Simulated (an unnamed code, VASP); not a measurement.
# TaGe2N4 (TaGe2N4 bilayer, AB) in two plane-wave programs, part 2 of 3

Wanted: the spread between two codes on one cell, functional and k mesh. Of the first pair: The structure shown is the start of the unnamed-code relaxation below; VASP solves that cell, so the two are compared at the walk's first step.

VASP 6.6.1 and the unnamed code.

So far: Set-up; the unnamed code: relaxation, PBE with D3(BJ).

### Step 3. VASP: single point, PBE with D3(BJ), start cell, pair 1

Level of this step: PBE with D3(BJ), spin-polarised from an antiferromagnetic start; plane waves and PAW (N, Ge_d, Ta_pv) (VASP).

The same cell, functional, mesh and smearing now go to VASP, with its own data sets.

Lines of VASP's logs that name or quote its potential files are left out.

INCAR reads:

```
SYSTEM = TaGe2N4
PREC = Accurate
ENCUT = 520
EDIFF = 1E-06
NELM = 200
ISMEAR = -1
SIGMA = 0.05
LREAL = .FALSE.
ALGO = Normal
GGA = PE
IVDW = 12
NBANDS = 80
ISPIN = 2
MAGMOM = 0.01 0.01 0.01 0.01 -0.01 -0.01 -0.01 -0.01 0 0 -0 -0 0.24 -0.24
LASPH = .TRUE.
LMAXMIX = 4
LORBIT = 11
LWAVE = .FALSE.
LCHARG = .FALSE.
ISIF = 2
LDIPOL = .TRUE.
IDIPOL = 3
DIPOL = 0.5 0.5 0.5
LVHAR = .TRUE.
GGA_COMPAT = .FALSE.
NELMDL = -8
KPAR = 4
```

POSCAR reads:

```
TaGe2N4
1.0
    3.0200000000      0.0000000000      0.0000000000
   -1.5100000000      2.6153970000      0.0000000000
    0.0000000000      0.0000000000     67.8076250000
N Ge Ta
8 4 2
Direct
    0.0000000000      0.0000000000      0.3642658182
    0.3333333333      0.6666666667      0.4000695202
    0.3333333333      0.6666666667      0.4406001242
    0.0000000000      0.0000000000      0.4764038410
    0.3333333333      0.6666666667      0.5235961737
    0.6666666667      0.3333333333      0.5593998758
    0.6666666667      0.3333333333      0.5999304798
    0.3333333333      0.6666666667      0.6357341818
    0.3333333333      0.6666666667      0.3729339289
    0.3333333333      0.6666666667      0.4677357156
    0.6666666667      0.3333333333      0.5322642844
    0.6666666667      0.3333333333      0.6270660711
    0.0000000000      0.0000000000      0.4203348222
    0.3333333333      0.6666666667      0.5796651778
```

KPOINTS reads:

```
Automatic mesh
0
Gamma
12 12 1
0 0 0
```

The projector-augmented-wave data sets are N, Ge_d and Ta_pv (PBE family, release 64).

The run is started by

```
mpirun -np 4 vasp_std
```

Numbers of over 12 decimals in the logs are rounded to 6 here.

Log:

```text
[banner, memory and clock lines left out]
running    4 mpi-ranks, on    1 nodes
 distrk:  each k-point on    1 cores,    4 groups
 distr:  one band on    1 cores,    1 groups

 POSCAR found type information on POSCAR N GeTa
 POSCAR found :  3 types and      14 ions
 LDA part: xc-table for (Slater+PW92), standard interpolation
|                                                                             |
|           W    W    AA    RRRRR   N    N  II  N    N   GGGG   !!!           |
|           W    W   A  A   R    R  NN   N  II  NN   N  G    G  !!!           |
|           W    W  A    A  R    R  N N  N  II  N N  N  G       !!!           |
|           W WW W  AAAAAA  RRRRR   N  N N  II  N  N N  G  GGG   !            |
|           WW  WW  A    A  R   R   N   NN  II  N   NN  G    G                |
|           W    W  A    A  R    R  N    N  II  N    N   GGGG   !!!           |
|                                                                             |
|     One of the lattice vectors is very long (>50 A), but AMIN is rather     |
|     large. This can spoil convergence since charge sloshing might occur     |
|     along the long lattice vector. If problems with convergence are         |
|     observed, try to decrease AMIN to a smaller value (e.g. 0.01).          |
|     Note: This warning only applies if the self-consistency cycle is        |
|     used.                                                                   |
|                                                                             |

 POSCAR, INCAR and KPOINTS ok, starting setup
 FFT: planning ... GRIDC
 FFT: planning ... GRID_SOFT
 FFT: planning ... GRID
 WAVECAR not read
 entering main loop
       N       E                     dE             d eps       ncg     rms          rms(c)
DAV:   1     0.154698930603E+04    0.15470E+04   -0.55395E+04  8672   0.209E+03
DAV:   2     0.150693452845E+03   -0.13963E+04   -0.13230E+04  7368   0.676E+02
DAV:   3    -0.110047653925E+03   -0.26074E+03   -0.25644E+03  8136   0.205E+02
DAV:   4    -0.130019489973E+03   -0.19972E+02   -0.19726E+02  7672   0.722E+01
DAV:   5    -0.130936108439E+03   -0.91662E+00   -0.91192E+00  8752   0.136E+01
DAV:   6    -0.130971667215E+03   -0.35559E-01   -0.35526E-01  8944   0.237E+00
DAV:   7    -0.130972433075E+03   -0.76586E-03   -0.76564E-03  8816   0.327E-01
DAV:   8    -0.130972464557E+03   -0.31482E-04   -0.31479E-04  8992   0.610E-02    0.367E+01
DAV:   9    -0.112831737288E+03    0.18141E+02   -0.64863E+01  8808   0.480E+01    0.137E+01
DAV:  10    -0.112293458941E+03    0.53828E+00   -0.71210E+00  6984   0.110E+01    0.992E+00
DAV:  11    -0.113505719289E+03   -0.12123E+01   -0.57541E+00  8328   0.998E+00    0.405E+00
DAV:  12    -0.185176826589E+03   -0.71671E+02   -0.22362E+02  9624   0.240E+01    0.441E+01
DAV:  13    -0.112095581246E+03    0.73081E+02   -0.41482E+02  9496   0.203E+01    0.336E+00
DAV:  14    -0.112764595560E+03   -0.66901E+00   -0.12036E+01  7848   0.542E+00    0.328E+00
[...]
DAV:  70    -0.112002820679E+03   -0.21262E-05   -0.57692E-08  4320   0.984E-04    0.586E-04
DAV:  71    -0.112002824682E+03   -0.40031E-05   -0.47686E-08  4088   0.806E-04    0.424E-04
DAV:  72    -0.112002830179E+03   -0.54970E-05   -0.82273E-08  4536   0.858E-04    0.290E-04
DAV:  73    -0.112002835446E+03   -0.52669E-05   -0.32748E-08  4496   0.751E-04    0.225E-04
DAV:  74    -0.112002840336E+03   -0.48903E-05   -0.18737E-08  4384   0.514E-04    0.217E-04
DAV:  75    -0.112002842534E+03   -0.21973E-05   -0.19560E-08  4320   0.432E-04    0.164E-04
DAV:  76    -0.112002843970E+03   -0.14366E-05   -0.69099E-09  3960   0.294E-04    0.933E-05
DAV:  77    -0.112002844612E+03   -0.64190E-06   -0.21134E-09  3768   0.190E-04
   1 F= -.11556349E+03 E0= -.11554358E+03  d E =-.398137E-01  mag=    -0.0026
```

OUTCAR, selected parts (step 3):

```text
ion  position               nearest neighbor table
   1  0.000  0.000  0.364-   9 1.84   9 1.84   9 1.84
   2  0.333  0.667  0.400-   9 1.84  13 2.22  13 2.22  13 2.22
   3  0.333  0.667  0.441-  10 1.84  13 2.22  13 2.22  13 2.22
   4  0.000  0.000  0.476-  10 1.84  10 1.84  10 1.84
   5  0.333  0.667  0.524-  11 1.84  11 1.84  11 1.84
   6  0.667  0.333  0.559-  11 1.84  14 2.22  14 2.22  14 2.22
   7  0.667  0.333  0.600-  12 1.84  14 2.22  14 2.22  14 2.22
   8  0.333  0.667  0.636-  12 1.84  12 1.84  12 1.84
   9  0.333  0.667  0.373-   2 1.84   1 1.84   1 1.84   1 1.84
  10  0.333  0.667  0.468-   3 1.84   4 1.84   4 1.84   4 1.84
  11  0.667  0.333  0.532-   5 1.84   5 1.84   6 1.84   5 1.84
  12  0.667  0.333  0.627-   7 1.84   8 1.84   8 1.84   8 1.84
  13  0.000  0.000  0.420-   2 2.22   3 2.22   2 2.22   3 2.22   2 2.22   3 2.22
  14  0.333  0.667  0.580-   7 2.22   6 2.22   7 2.22   6 2.22   7 2.22   6 2.22

  LATTYP: Found a hexagonal cell.
 ALAT       =     3.0200000000
 C/A-ratio  =    22.4528559603

 Subroutine GETGRP returns: Found  6 space group operations
 (whereof  6 operations were pure point group operations)

The static configuration has the point symmetry C_3v.

 Found     19 irreducible k-points:

   k-points           NKPTS =     19   k-points in BZ     NKDIM =     19   number of bands    NBANDS=     80

   dimension x,y,z NGX =    24 NGY =   24 NGZ =  504
   dimension x,y,z NGXF=    48 NGYF=   48 NGZF= 1008

   ENCUT  =  520.0 eV  38.22 Ry    6.18 a.u.   5.62  5.62126.08*2*pi/ulx,y,z

   NELECT =     118.0000    total number of electrons

 k-points in reciprocal lattice and weights: Automatic mesh
   0.00000000  0.00000000  0.00000000       0.007
   0.08333333  0.00000000  0.00000000       0.042
   0.16666667  0.00000000  0.00000000       0.042
   0.25000000  0.00000000  0.00000000       0.042
   0.33333333  0.00000000  0.00000000       0.042
   0.41666667  0.00000000  0.00000000       0.042
   0.50000000  0.00000000  0.00000000       0.021
   0.08333333  0.08333333  0.00000000       0.042
   0.16666667  0.08333333  0.00000000       0.083
[...]
0.33333333  0.25000000  0.00000000       0.083
   0.33333333  0.33333333  0.00000000       0.014

 dipolmoment           0.000000      0.000000     -0.000019 electrons x Angstroem

 average (electrostatic) potential at core
       1 -70.9505       2 -70.2719       3 -70.2732       4 -70.9517       5 -70.9691
       6 -70.2760       7 -70.2719       8 -70.9511       9 -81.8692      10 -81.8724
      11 -81.8853      12 -81.8696      13 -45.0634      14 -45.0629

 E-fermi :  -2.1690

 spin component 1
 k-point     1 :       0.0000    0.0000    0.0000
  band No.  band energies     occupation
    ...
     54      -3.6345      1.00000
     55      -3.4874      1.00000
     56      -3.4874      1.00000
     57      -3.4735      1.00000
     58      -3.4735      1.00000
     59      -1.9039      0.00497
     60      -1.7251      0.00014
     61       0.2257      0.00000
     62       0.3085      0.00000
     63       0.5314      0.00000
    ...

 k-point     2 :       0.0833    0.0000    0.0000
  band No.  band energies     occupation
    ...
     54      -3.7652      1.00000
     55      -3.6107      1.00000
     56      -3.5963      1.00000
     57      -3.5395      1.00000
     58      -3.4672      1.00000
     59      -1.7450      0.00021
     60      -1.6048      0.00001
     61       0.3420      0.00000
     62       0.4372      0.00000
     63       0.5614      0.00000
    ...

 k-point     3 :       0.1667    0.0000    0.0000
  band No.  band energies     occupation
    ...
     54      -4.1196      1.00000
     55      -3.9220      1.00000
     56      -3.9065      1.00000
     57      -3.7428      1.00000
     58      -3.6011      1.00000
     59      -1.8881      0.00362
     60      -1.7554      0.00026
     61       0.3569      0.00000
     62       0.4868      0.00000
     63       1.0472      0.00000
    ...

 k-point     4 :       0.2500    0.0000    0.0000
  band No.  band energies     occupation
    ...
     55      -3.9777      1.00000
     56      -3.9162      1.00000
     57      -3.8865      1.00000
     58      -3.8009      1.00000
     59      -2.2965      0.92768
     60      -2.1467      0.39076
     61       0.6011      0.00000
     62       0.6957      0.00000
     63       1.2421      0.00000
     64       1.3373      0.00000
    ...

 k-point     5 :       0.3333    0.0000    0.0000
  band No.  band energies     occupation
    ...
     56      -3.9686      1.00000
     57      -3.6008      1.00000
     58      -3.5817      1.00000
     59      -2.5234      0.99917
     60      -2.3704      0.98250
     61       0.8300      0.00000
     62       0.8853      0.00000
     63       1.1668      0.00000
     64       1.2223      0.00000
     65       2.2604      0.00000
    ...

 k-point     6 :       0.4167    0.0000    0.0000
  band No.  band energies     occupation
    ...
     56      -4.0848      1.00000
     57      -3.4095      1.00000
     58      -3.3973      1.00000
     59      -2.5904      0.99978
     60      -2.4428      0.99583
     61       0.8375      0.00000
     62       0.8644      0.00000
     63       0.9869      0.00000
     64       1.0146      0.00000
     65       2.4729      0.00000
    ...

 Edisp (eV)   -3.56064

  Total       3.69954     3.69955   -13.14189    -0.00000     0.00000    -0.00000
  in kB      11.06715    11.06715   -39.31384    -0.00000     0.00000    -0.00000
  external pressure =       -5.73 kB  Pullay stress =        0.00 kB

  energy-cutoff  :      520.00
  volume of cell :      535.58
      direct lattice vectors                 reciprocal lattice vectors
     3.020000000  0.000000000  0.000000000     0.331125828  0.191175565  0.000000000
    -1.510000000  2.615397000  0.000000000     0.000000000  0.382351131  0.000000000
     0.000000000  0.000000000 67.807625000     0.000000000  0.000000000  0.014747604

 POSITION                                       TOTAL-FORCE (eV/Angst)
 -----------------------------------------------------------------------------------
      0.00000      0.00000     24.70000         0.000000      0.000000     -0.467148
     -0.00000      1.74360     27.12776        -0.000000      0.000000      3.296777
     -0.00000      1.74360     29.87605        -0.000000      0.000000     -3.297213
      0.00000      0.00000     32.30381        -0.000000     -0.000000      0.463406
     -0.00000      1.74360     35.50381         0.000000     -0.000000     -0.489065
      1.51000      0.87180     37.93158         0.000000     -0.000000      3.279537
      1.51000      0.87180     40.67986        -0.000000     -0.000000     -3.297977
     -0.00000      1.74360     43.10762        -0.000000      0.000000      0.467368
     -0.00000      1.74360     25.28776         0.000000      0.000000      0.111538
     -0.00000      1.74360     31.71605         0.000000     -0.000000     -0.023190
      1.51000      0.87180     36.09158         0.000000     -0.000000      0.061561
      1.51000      0.87180     42.51986         0.000000     -0.000000     -0.112306
      0.00000      0.00000     28.50191        -0.000000     -0.000000      0.016238
     -0.00000      1.74360     39.30572        -0.000000     -0.000000     -0.009525
 -----------------------------------------------------------------------------------
    total drift:                                0.000001     -0.000002     -0.000094

  FREE ENERGIE OF THE ION-ELECTRON SYSTEM (eV)
  ---------------------------------------------------
  free  energy   TOTEN  =      -115.5634856801 eV

  energy  without entropy=     -115.5236720212  energy(sigma->0) =     -115.54357885

 vacuum level on the upper side and lower side of the slab         3.614         3.614

 total charge
# of ion       s       p       d       tot
------------------------------------------
    1        1.239   2.553   0.000   3.793
    2        1.235   2.499   0.000   3.734
    3        1.235   2.499   0.000   3.734
    4        1.240   2.554   0.000   3.794
    5        1.240   2.554   0.000   3.793
    6        1.235   2.499   0.000   3.734
    7        1.235   2.499   0.000   3.734
    8        1.239   2.553   0.000   3.793
    9        1.018   1.377  10.365  12.760
   10        1.017   1.377  10.365  12.759
   11        1.018   1.378  10.364  12.760
   12        1.018   1.377  10.365  12.760
   13        0.301   6.248   2.226   8.775
   14        0.301   6.248   2.226   8.775
--------------------------------------------------
tot         14.570  38.215  45.911  98.696

 magnetization (x)
# of ion       s       p       d       tot
------------------------------------------
    1        0.000   0.001   0.000   0.001
    2       -0.000   0.002   0.000   0.002
    3       -0.000   0.002   0.000   0.002
    4        0.000   0.001   0.000   0.001
    5       -0.000  -0.001   0.000  -0.001
    6        0.000  -0.002   0.000  -0.002
    7        0.000  -0.003   0.000  -0.002
    8       -0.000  -0.001   0.000  -0.001
    9        0.000   0.001   0.000   0.002
   10        0.000   0.001   0.000   0.002
   11       -0.000  -0.001  -0.000  -0.002
   12       -0.000  -0.001  -0.000  -0.002
   13        0.002   0.004   0.099   0.105
   14       -0.002  -0.004  -0.100  -0.106
--------------------------------------------------
tot         -0.000  -0.000  -0.002  -0.002

[... 6 further parts left out ...]
```

### Step 4. Differences

Known differences besides the potentials themselves: VASP starts from the moments at which the unnamed code ended; the unnamed code cuts the interaction across the vacuum, VASP repeats the sheet with a dipole correction (LDIPOL); the data sets hold 122 valence electrons in the unnamed code (on its default PAW (the set named soft_2) files) and 118 in VASP; the cutoff is 420 eV in the unnamed code and 520 eV in VASP. Total energies have different zeros and are not compared.

Forces on 7 of the 14 atoms, those with the largest forces and the largest differences (eV/Å; atoms numbered as in POSCAR):

| atom | unnamed code x, y, z | VASP x, y, z |
| --- | --- | --- |
| N1 | 0.000, 0.000, -0.500 | 0.000, 0.000, -0.467 |
| N2 | 0.000, 0.000, 3.374 | 0.000, 0.000, 3.297 |
| N3 | 0.000, 0.000, -3.375 | 0.000, 0.000, -3.297 |
| N5 | 0.000, 0.000, -0.522 | 0.000, 0.000, -0.489 |
| N6 | 0.000, 0.000, 3.356 | 0.000, 0.000, 3.280 |
| N7 | 0.000, 0.000, -3.375 | 0.000, 0.000, -3.298 |
| N8 | 0.000, 0.000, 0.500 | 0.000, 0.000, 0.467 |

The forces differ by 26 meV/Å r.m.s., which is 2.5 % of the r.m.s. force of 1.027 eV/Å (both taken over all components). At the cell compared the moments add up to 1.18 μB in the unnamed code and 0.23 μB in VASP, so unlike magnetic states are compared. Where the cell holds vacuum, a pressure given here is an average over it and none of the material.

### Step 5. The unnamed code: relaxation, PBE with D3(BJ)

This run makes the geometry at which the two programs are then compared.

The structure compared here is the end of the unnamed-code relaxation.

This is the run of step 2 again, met here at its other cell.

[end of part 2 of 3]

[Lines on the potential files, build, host, timing and source positions are cut from VASP's logs without a mark.]

[Logs are printed without paths, hosts, clocks, repeated set-up lines and the standing remarks that a program may print on its own settings, such as how far it seeks lower states.]

[Hosts, paths, dates, database ids (printed as entryN), source tags and the programs' standing remarks are cut or masked in the printed files.]

[VASP runs that did not converge can be left out without a line of their own.]
